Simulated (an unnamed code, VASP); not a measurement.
## Ti (ladder Ti chain): VASP beside the unnamed code

Aim: how closely do two programs agree when they are given the same cell, functional and k mesh? The structure shown is the start of the unnamed-code relaxation below; VASP solves that cell, so the two are compared at the walk's first step. Other levels of theory on this material are compared in a session of their own.

Method: plane waves, with VASP 6.6.1 beside it; LDA and RPBE, in the unnamed code.

In doubt: warnings of the run leave room for a lower electronic state (step 2), so energies may not be the lowest and differences between runs may mislead.

### Step 1. Starting point

The cell holds 2 atoms: 2 Ti. Cell: a = 9.000 Å, b = 7.500 Å, c = 3.131 Å, α = 90.0°, β = 90.0°, γ = 90.0°. Vacuum lies along a and b. The structure's axis is c.

### Step 2. The unnamed code: relaxation, LDA

The unnamed code runs on its default PAW (the set named soft_2) files.

The two programs are compared at the cell with which this relaxation starts, whose forces are those of its first step.

input.yaml

```yaml
crystal:
  lattice:
    - [9.0, 0.0, 0.0]
    - [0.0, 7.5, 0.0]
    - [0.0, 0.0, 3.1312]
  atoms:
    - { symbol: Ti, position: [0.351377778, 0.5, 0.0], spin: 2.0 }
    - { symbol: Ti, position: [0.648622222, 0.5, 0.5], spin: 2.0 }
magnetization:
  spin_polarized: true
kpoints:
  mp_grid: { grid: [1, 1, 26] }
scf:
  occupations: { method: fermi_dirac, width: 0.05 }
hamiltonian:
  xc: lda
relax:
  cell: { fix: [a, b, alpha, beta, gamma] }
  max_steps: 60
```

Launch:

```bash
$ dft run input.yaml --threads 4 --pin off --max-ram 8192MiB --backend cpu --events-out ev --progress --plain --runs-dir out
```

Numbers of over 12 decimals in the logs are rounded to 6 here.

Output:

```text
Engine: dft, aarch64-unknown-linux-gnu
Pseudopotentials: kind: paw
Pseudopotential: Ti, paw, valence charge 12, recommended cutoff 420 eV (normal), Ti.paw
Functional definition: SPW92
  exchange = slater_x
  correlation = pw_c
Crystal: 2 atoms, lattice volume = 211.356 Å³
Basis set: ecut = 420 eV, 4149 PW (Γ)
Bands: 18, of which v1, the nominal top of the filled ones, is band 12 counted from 1 (11 counted from 0)
Symmetry: 8 space group operations
Space group: Pmma (ITA 51), of the structure as read, at distance tolerance 6.0e-5 Å
Magnetic group: BNS 51.289 (UNI 387), of the structure as read, at distance tolerance 6.0e-5 Å
k-points: 14 of 26
Non-local potential: Ti, projectors of the file, l = 0: 3, l = 1: 2, l = 2: 3, l = 3: 1
PAW form: soft (Blöchl's): semilocal exchange-correlation on the pseudo side does not see the compensation charge
PAW frozen core: Ti, regenerated for the run's functional, and the local potential with it (the file was generated under x = pbe(κ = 0.804, μ = 0.219515), c = pbe(β = 0.066725))
PAW one-centre angular grid: Ti, 590 points (default); XC on 64 Gauss nodes
Initial density: superposition of atomic densities (neutral atoms: chi_scale 0, normalization atom)
Starting moments: Σ|m| = 4 μB on 2 of 2 sites
Initial wavefunctions: pseudopotential atomic-orbital guess
Functional: x = slater, c = lda
SCF iter   1: F=—  HF=-4893.252759 eV  |F-HF|=—  |Δ(HF+E_count)|=         —  Δρ=1.60e-2 (↑1.20e-2 ↓1.60e-2)  dr2=5.73e0  dr2_m=6.72e-2  M=3.891 μB ∫|m|=3.891 μB  β_m=0.30  ethr=3.10e-3  ⟨swp⟩=5.8  Hψ=2432  notcnv=0
Mixer restart at iter 1: flushing history
preconditioner: auto → LDOS  [metal: Δε(μ)=0.033 eV  Ē_g=2.212 eV  σ=0.050 eV  W_gap=0.16  n_scr=20 (ndim 8)  ℏωp=7.2 eV  f_vac=0.480  D(μ)=7.75/eV (n_scr^D=54)]
spin=Collinear: LDOS preconditioning applied to the charge; magnetization (m = ρ↑ − ρ↓) channel mixes plain (no charge-response kernel on spin).
SCF iter   2: F=—  HF=-4893.311521 eV  |F-HF|=—  |Δ(HF+E_count)|=   5.88e-2  Δρ=8.82e-3 (↑8.82e-3 ↓8.08e-3)  dr2=1.64e0  dr2_m=4.34e-2  M=4.309 μB ∫|m|=4.309 μB  β_m=0.45  ethr=3.10e-3  ⟨swp⟩=5.9  Hψ=3998  notcnv=0
automatic band count: the SCF goes on with 22 bands, as 18 were too few: the levels above may hold too much charge
SCF iter   3: F=—  HF=-4893.143924 eV  |F-HF|=—  |Δ(HF+E_count)|=   1.68e-1  Δρ=3.20e-3 (↑3.20e-3 ↓2.79e-3)  dr2=1.08e-1  dr2_m=3.60e-3  M=4.605 μB ∫|m|=4.605 μB  β_m=0.53  ethr=3.10e-3  ⟨swp⟩=2.2  Hψ=1177  notcnv=0  defer=29
SCF iter   4: F=—  HF=-4893.183149 eV  |F-HF|=—  |Δ(HF+E_count)|=         —  Δρ=2.50e-3 (↑2.50e-3 ↓2.45e-3)  dr2=1.41e-2  dr2_m=7.15e-3  M=4.874 μB ∫|m|=4.874 μB  β_m=0.53  ethr=4.49e-4  ⟨swp⟩=2.0  Hψ=954  notcnv=0  defer=29
Mixer restart at iter 4: flushing history
SCF iter   5: F=—  HF=-4893.194102 eV  |F-HF|=—  |Δ(HF+E_count)|=   1.10e-2  Δρ=1.61e-3 (↑1.61e-3 ↓1.55e-3)  dr2=5.26e-3  dr2_m=3.29e-3  M=4.941 μB ∫|m|=4.941 μB  β_m=0.76  ethr=5.87e-5  ⟨swp⟩=1.2  Hψ=626  notcnv=0  defer=29
SCF iter   6: F=—  HF=-4893.202151 eV  |F-HF|=—  |Δ(HF+E_count)|=   8.05e-3  Δρ=4.55e-4 (↑4.55e-4 ↓3.94e-4)  dr2=4.39e-4  dr2_m=2.91e-4  M=5.081 μB ∫|m|=5.081 μB  β_m=0.82  ethr=2.19e-5  ⟨swp⟩=2.2  Hψ=902  notcnv=0  defer=29
SCF iter   7: F=—  HF=-4893.202220 eV  |F-HF|=—  |Δ(HF+E_count)|=   6.92e-5  Δρ=1.04e-4 (↑1.00e-4 ↓1.04e-4)  dr2=4.45e-5  dr2_m=5.36e-6  M=5.094 μB ∫|m|=5.094 μB  β_m=0.90  ethr=1.83e-6  ⟨swp⟩=2.2  Hψ=807  notcnv=0  defer=29
SCF iter   8: F=—  HF=-4893.202267 eV  |F-HF|=—  |Δ(HF+E_count)|=   4.72e-5  Δρ=7.69e-5 (↑7.69e-5 ↓5.60e-5)  dr2=1.76e-5  dr2_m=5.90e-6  M=5.092 μB ∫|m|=5.092 μB  β_m=0.84  ethr=1.85e-7  ⟨swp⟩=2.5  Hψ=863  notcnv=0  defer=29
SCF iter   9: F=—  HF=-4893.202267 eV  |F-HF|=—  |Δ(HF+E_count)|=   3.26e-7  Δρ=1.42e-5 (↑1.42e-5 ↓1.27e-5)  dr2=5.56e-7  dr2_m=2.30e-7  M=5.092 μB ∫|m|=5.092 μB  β_m=0.84  ethr=7.34e-8  ⟨swp⟩=2.6  Hψ=871  notcnv=0  defer=29
SCF iter  10: F=—  HF=-4893.202267 eV  |F-HF|=—  |Δ(HF+E_count)|=   3.48e-7  Δρ=4.94e-6 (↑4.94e-6 ↓2.58e-6)  dr2=6.91e-8  dr2_m=1.58e-8  M=5.093 μB ∫|m|=5.093 μB  β_m=0.84  ethr=2.32e-9  ⟨swp⟩=2.1  Hψ=939  notcnv=0  defer=29
SCF iter  11: F=-4893.202267 eV  HF=-4893.202267 eV  |F-HF|=1.22e-9  |Δ(HF+E_count)|=   2.06e-8  Δρ=1.22e-6 (↑1.22e-6 ↓9.89e-7)  dr2=1.10e-8  dr2_m=1.58e-9  M=5.093 μB ∫|m|=5.093 μB  ethr=2.88e-10  ⟨swp⟩=2.0  Hψ=1847  notcnv=0
SCF 1 converged in 11 iterations: F = -4893.202267 eV  dr2 = 1.10e-8
  greatest PAW one-centre occupation: 0.999 electrons in one spin orbital (limit 2), on the Ti atom at site 1 (counted from 0), in its partial waves of l = 0
relax step   1: F+E_penalty+E_count = -4893.20226741 eV  Δ(F+E_penalty+E_count) = +0.000e0 eV  max|allowed force component| = 1.304e0 eV/Å  Δτ_max = 0.0000 Å  P = -2.533 GPa  Ω = 211.356 Å³  fix = [a, b, alpha, beta, gamma]  reactions: a -2.408, b -0.393 GPa  (11 SCF iters, dr2 threshold 1.00e-7 eV, accepted)
[...]
relax step   8: F+E_penalty+E_count = -4895.40435702 eV  Δ(F+E_penalty+E_count) = -1.990e-4 eV  max|allowed force component| = 3.393e-3 eV/Å  Δτ_max = 0.0027 Å  P = +0.002 GPa  Ω = 169.218 Å³  energy of the carried Pulay correction = +1.043e-3 eV  fix = [a, b, alpha, beta, gamma]  reactions: a +0.311, b -0.308 GPa  (14 SCF iters, accepted)
[...]
relax step   9: F+E_penalty+E_count = -4895.40364697 eV  Δ(F+E_penalty+E_count) = +7.101e-4 eV  max|allowed force component| = 2.617e-3 eV/Å  Δτ_max = 0.0000 Å  P = +0.001 GPa  Ω = 169.218 Å³  fix = [a, b, alpha, beta, gamma]  reactions: a +0.312, b -0.310 GPa  stress off target by 2.46e-3 GPa on what of the cell is left free  SCF on the basis re-selected at this cell (its energy is not comparable with the rows above)  (9 SCF iters)
basis re-selected at this cell: Δ(F+E_penalty+E_count) = +7.101e-4 eV, ΔP = -0.000 GPa vs the last step (what re-selecting the basis moved, of the pressure what is left beyond the Pulay correction that the steps carried, after the strain that the cell walked since its last selection, with what the two solves' SCF thresholds leave and, on support functions, any second-order correction that the steps lacked; it is no measure of the basis error at this ecutwfc). The dense FFT grid was sized anew with the basis: this SCF ran on 64×54×18 points, the steps before it on 64×54×24, so part of this shift can come from that change (see relax.cell in the input reference). [rest of the remark cut]
SCF converged after 9 iterations
Magnetization: -0.0000 μB (12.0000 up, 12.0000 down)
Absolute magnetization: 0.0000 μB (∫|ρ↑−ρ↓|, with the PAW one-centre terms)
Spin contamination: 0.0000 ħ² per cell (⟨S²⟩ above its minimum at these occupations)
Per-site moments (μB) at R_I (Å): [(-1.6739792393319854e-6, 0.972854), (-1.6739792391829915e-6, 0.972854)]
Free energy (F): -4895.403647 eV
Harris-Foulkes:  -4895.403647 eV  (|F-HF|=9.09e-13)
Internal energy: -4895.369455 eV  (E = F + TS)
E sigma→0 (E₀):  -4895.386551 eV
Entropy (-TS):   -0.034192 eV (-17.096 meV/atom)
Fermi energy:    -0.182806 eV
--- Per-component energies (eV) ---
  E_band       = -621.158479
  E_kinetic    = 551.443363
  E_local      = -5799.997092  (includes V_loc(G=0)·N_el)
  E_nonlocal   = 32.105366
  E_hartree    = 2592.926284
  E_xc         = -190.264678
  E_vxc        = -239.330885  (∫ρ·V_xc dr)
  E_paw        = -2002.885533  (= ΣΔE_a)
  E_vpaw       = -351.232037  (= ΣTr[D̂ρ^β])
  E_aug_tail   = 0.000205  (compensation charges beyond the density's cutoff)
  E_ewald      = -79.349271
  E_core_change = 0.651901  (= ΣΔE_core)
  E_smearing   = -0.034192  (= −TS)
  E_closure    = -0.000000  (closes the sum)
  Σ components = -4895.403647   (vs F -4895.403647, Δ=0.00e0)
--- Forces (eV/Å), atoms counted from 1 ---
  atom   1  Ti     0.00261697     0.00000000     0.00000000
  atom   2  Ti    -0.00261697     0.00000000     0.00000000
  max |Σ_I F_I| component: 0.00e0 eV/Å
--- Stress (GPa, compression-positive) ---
        0.311747       0.000000       0.000000
        0.000000      -0.310049       0.000000
        0.000000       0.000000       0.002462
  P = ⅓ Tr σ = 0.0014 GPa (0.014 kbar)
--- Relaxed structure (8 steps of the walk, 8 accepted, 1 SCFs on fresh bases) ---
  F+E_penalty+E_count = -4895.40364697 eV   max|allowed force component| = 2.617e-3 eV/Å   (the final SCF, on the basis selected at the relaxed cell)
  cell:  # Å, volume = 169.2183 Å³
    - [9.0, 0.0, 0.0]
    - [0.0, 7.5, 0.0]
    - [0.0, 0.0, 2.506937]
  atoms:
    - { symbol: Ti, position: [0.389014, 0.5, 0.0] }
    - { symbol: Ti, position: [0.610986, 0.5, 0.5] }
```

The job ended after 24 s (4 threads of Arm Neoverse V2, shared host).

### Step 3. VASP: single point, LDA, start cell

The same cell, functional (in two slightly different forms), mesh and smearing now go to VASP, with its own data sets.

Lines of VASP's logs that name or quote its potential files are left out.

INCAR

```
SYSTEM = Ti
PREC = Accurate
ENCUT = 400
EDIFF = 1E-06
NELM = 200
ISMEAR = -1
SIGMA = 0.05
LREAL = .FALSE.
ALGO = Normal
GGA = CA
NBANDS = 19
ISPIN = 2
MAGMOM = -0 -0
LASPH = .TRUE.
LMAXMIX = 4
LORBIT = 11
LWAVE = .FALSE.
LCHARG = .FALSE.
ISIF = 2
GGA_COMPAT = .FALSE.
KPAR = 2
```

POSCAR

```
Ti
1.0
    9.0000000000      0.0000000000      0.0000000000
    0.0000000000      7.5000000000      0.0000000000
    0.0000000000      0.0000000000      3.1312000000
Ti
2
Direct
    0.3513777778      0.5000000000      0.0000000000
    0.6486222222      0.5000000000      0.5000000000
```

KPOINTS

```
Automatic mesh
0
Gamma
1 1 26
0 0 0
```

The projector-augmented-wave data sets are Ti_sv (LDA family, release 64).

Launch:

```bash
$ mpirun -np 2 vasp_std
```

Output:

```text
[banner, memory and clock lines left out]
running    2 mpi-ranks, on    1 nodes
 distrk:  each k-point on    1 cores,    2 groups
 distr:  one band on    1 cores,    1 groups

 POSCAR found type information on POSCAR Ti
 POSCAR found :  1 types and       2 ions
 LDA part: xc-table for (Slater(with rela. corr.)+CA(PZ))
 , standard interpolation
 POSCAR, INCAR and KPOINTS ok, starting setup
 FFT: planning ... GRIDC
 FFT: planning ... GRID_SOFT
 FFT: planning ... GRID
 WAVECAR not read
 entering main loop
       N       E                     dE             d eps       ncg     rms          rms(c)
DAV:   1     0.164696936682E+03    0.16470E+03   -0.11392E+04  1424   0.871E+02
DAV:   2     0.154432522474E+02   -0.14925E+03   -0.14717E+03  1229   0.288E+02
DAV:   3    -0.872464690530E+01   -0.24168E+02   -0.23787E+02  2087   0.835E+01
DAV:   4    -0.115460503077E+02   -0.28214E+01   -0.27941E+01  1415   0.266E+01
DAV:   5    -0.118070344293E+02   -0.26098E+00   -0.26065E+00  1794   0.620E+00    0.769E+00
DAV:   6    -0.966474588150E+01    0.21423E+01   -0.16236E+01  1402   0.263E+01    0.346E+00
DAV:   7    -0.939159513180E+01    0.27315E+00   -0.18599E+00  1495   0.871E+00    0.179E+00
DAV:   8    -0.935765524598E+01    0.33940E-01   -0.21802E-01  1772   0.269E+00    0.930E-01
DAV:   9    -0.935606359476E+01    0.15917E-02   -0.24862E-02  1697   0.160E+00    0.264E-01
DAV:  10    -0.935628781443E+01   -0.22422E-03   -0.58049E-03  1526   0.540E-01    0.873E-02
DAV:  11    -0.935704685734E+01   -0.75904E-03   -0.99920E-04  1550   0.329E-01    0.471E-02
DAV:  12    -0.935758250528E+01   -0.53565E-03   -0.27834E-04  1358   0.994E-02    0.350E-02
DAV:  13    -0.935788087883E+01   -0.29837E-03   -0.11320E-04  1375   0.869E-02    0.207E-02
DAV:  14    -0.935807118128E+01   -0.19030E-03   -0.15798E-04  1318   0.383E-02    0.221E-02
DAV:  15    -0.935810211575E+01   -0.30934E-04   -0.20777E-05  1206   0.183E-02    0.227E-02
DAV:  16    -0.935810656347E+01   -0.44477E-05   -0.10572E-06  1132   0.670E-03    0.240E-02
DAV:  17    -0.935810151742E+01    0.50460E-05   -0.18848E-05  1176   0.185E-02    0.142E-02
DAV:  18    -0.935811099261E+01   -0.94752E-05   -0.16185E-05  1073   0.195E-02    0.362E-03
DAV:  19    -0.935811639757E+01   -0.54050E-05   -0.31752E-06  1099   0.877E-03    0.280E-03
DAV:  20    -0.935811736322E+01   -0.96565E-06   -0.94049E-07   897   0.580E-03
   1 F= -.93581174E+01 E0= -.93124797E+01  d E =-.912753E-01  mag=     0.0002
```

From OUTCAR (step 3):

```text
ion  position               nearest neighbor table
   1  0.351  0.500  0.000-
   2  0.649  0.500  0.500-

  LATTYP: Found a simple orthorhombic cell.
 ALAT       =     3.1312000000
 B/A-ratio  =     2.3952478283
 C/A-ratio  =     2.8742973940

 Subroutine GETGRP returns: Found  8 space group operations
 (whereof  4 operations were pure point group operations)

The static configuration has the point symmetry C_2v.
 The point group associated with its full space group is D_2h.

 Found     14 irreducible k-points:

   k-points           NKPTS =     14   k-points in BZ     NKDIM =     14   number of bands    NBANDS=     19

   dimension x,y,z NGX =    60 NGY =   50 NGZ =   20
   dimension x,y,z NGXF=   120 NGYF=  100 NGZF=   40

   ENCUT  =  400.0 eV  29.40 Ry    5.42 a.u.  14.68 12.23  5.11*2*pi/ulx,y,z

   NELECT =      24.0000    total number of electrons

 k-points in reciprocal lattice and weights: Automatic mesh
   0.00000000  0.00000000  0.00000000       0.038
   0.00000000  0.00000000  0.03846154       0.077
   0.00000000  0.00000000  0.07692308       0.077
   0.00000000  0.00000000  0.11538462       0.077
   0.00000000  0.00000000  0.15384615       0.077
   0.00000000  0.00000000  0.19230769       0.077
   0.00000000  0.00000000  0.23076923       0.077
   0.00000000  0.00000000  0.26923077       0.077
   0.00000000  0.00000000  0.30769231       0.077
[...]
0.00000000  0.00000000  0.46153846       0.077
   0.00000000  0.00000000  0.50000000       0.038

 average (electrostatic) potential at core
       1 -82.6597       2 -82.6597

 E-fermi :  -1.2882

 spin component 1
 k-point     1 :       0.0000    0.0000    0.0000
  band No.  band energies     occupation
    ...
      8     -34.3996      1.00000
      9      -4.3209      1.00000
     10      -2.9047      1.00000
     11      -1.5168      0.98976
     12      -1.4183      0.93098
     13      -1.1343      0.04399
     14      -1.1000      0.02268
     15      -0.6638      0.00000
     16      -0.6444      0.00000
     17      -0.4768      0.00000
    ...

 k-point     2 :       0.0000    0.0000    0.0385
  band No.  band energies     occupation
    ...
      8     -34.4022      1.00000
      9      -4.2930      1.00000
     10      -2.8746      1.00000
     11      -1.5112      0.98857
     12      -1.4061      0.91350
     13      -1.1359      0.04535
     14      -1.0857      0.01712
     15      -0.6705      0.00000
     16      -0.6654      0.00000
     17      -0.5066      0.00000
    ...

 k-point     3 :       0.0000    0.0000    0.0769
  band No.  band energies     occupation
    ...
      8     -34.4097      1.00000
      9      -4.2097      1.00000
     10      -2.7852      1.00000
     11      -1.4952      0.98432
     12      -1.3708      0.83907
     13      -1.1456      0.05455
     14      -1.0424      0.00728
     15      -0.7081      0.00001
     16      -0.6922      0.00001
     17      -0.5866      0.00000
    ...

 k-point     4 :       0.0000    0.0000    0.1154
  band No.  band energies     occupation
    ...
      8     -34.4217      1.00000
      9      -4.0726      1.00000
     10      -2.6378      1.00000
     11      -1.4714      0.97503
     12      -1.3171      0.64047
     13      -1.1767      0.09702
     14      -0.9711      0.00176
     15      -0.7387      0.00002
     16      -0.7334      0.00002
     17      -0.6944      0.00001
    ...

 k-point     5 :       0.0000    0.0000    0.1538
  band No.  band energies     occupation
    ...
      7     -34.4644      1.00000
      8     -34.4375      1.00000
      9      -3.8846      1.00000
     10      -2.4367      1.00000
     11      -1.4449      0.95827
     12      -1.2537      0.33402
     13      -1.2388      0.27142
     14      -0.8947      0.00038
     15      -0.7984      0.00006
     16      -0.7845      0.00004
    ...

 k-point     6 :       0.0000    0.0000    0.1923
  band No.  band energies     occupation
    ...
      8     -34.4560      1.00000
      9      -3.6505      1.00000
     10      -2.1880      1.00000
     11      -1.4236      0.93751
     12      -1.3266      0.68289
     13      -1.2005      0.14752
     14      -0.9422      0.00099
     15      -0.8871      0.00033
     16      -0.7060      0.00001
     17      -0.7049      0.00001
    ...

  Total       -6.7871287     -0.5061220     -8.6021681      0.0000000      0.0000000      0.0000000
  in kB      -51.4496102     -3.8366412    -65.2084574      0.0000000      0.0000000      0.0000000
  external PRESSURE =     -40.1649029 kB  Pullay stress =       0.0000000 kB

  energy-cutoff  :      400.00
  volume of cell :      211.36
      direct lattice vectors                 reciprocal lattice vectors
     9.000000000  0.000000000  0.000000000     0.111111111  0.000000000  0.000000000
     0.000000000  7.500000000  0.000000000     0.000000000  0.133333333  0.000000000
     0.000000000  0.000000000  3.131200000     0.000000000  0.000000000  0.319366377

 POSITION                                       TOTAL-FORCE (eV/Angst)
 -----------------------------------------------------------------------------------
      3.16240      3.75000      0.00000         2.619517      0.000000      0.000000
      5.83760      3.75000      1.56560        -2.619517      0.000000      0.000000
 -----------------------------------------------------------------------------------
    total drift:                                0.000000     -0.000000     -0.000000

  FREE ENERGIE OF THE ION-ELECTRON SYSTEM (eV)
  ---------------------------------------------------
  free  energy   TOTEN  =        -9.3581173632 eV

  energy  without entropy=       -9.2668420268  energy(sigma->0) =       -9.31247970

 total charge
# of ion       s       p       d       tot
------------------------------------------
    1        2.218   5.966   1.894  10.078
    2        2.218   5.966   1.894  10.078
--------------------------------------------------
tot          4.436  11.932   3.788  20.155

 magnetization (x)
# of ion       s       p       d       tot
------------------------------------------
    1       -0.000  -0.000  -0.000  -0.000
    2       -0.000  -0.000  -0.000  -0.000
--------------------------------------------------
tot         -0.000  -0.000  -0.001  -0.001

[... 6 further parts left out ...]
```

### Step 4. Comparison

Known differences besides the potentials themselves: the two LDA forms differ slightly; the cutoff is 420 eV in the unnamed code and 400 eV in VASP; VASP's log shows a relativistic correction to its local exchange, the unnamed code's none. Total energies have different zeros and are not compared.

Forces (eV/Å; atoms numbered as in POSCAR):

```tsv
atom	unnamed code x, y, z	VASP x, y, z
Ti1	1.304, 0.000, 0.000	2.620, 0.000, 0.000
Ti2	-1.304, 0.000, 0.000	-2.620, 0.000, 0.000
```

The forces differ by 760 meV/Å r.m.s., which is 50.2 % of the r.m.s. force of 1.512 eV/Å (both taken over all components). At the cell compared the moments add up to 5.09 μB in the unnamed code and 0.00 μB in VASP, so unlike magnetic states are compared.

[end of part 1 of 2]

[Lines on the potential files, build, host, timing and source positions are cut from VASP's logs without a mark.]

[Logs are printed without paths, hosts, clocks, repeated set-up lines and the standing remarks that a program may print on its own settings, such as how far it seeks lower states.]

[Hosts, paths, dates, database ids (printed as entryN), source tags and the programs' standing remarks are cut or masked in the printed files.]

[VASP runs that did not converge can be left out without a line of their own.]
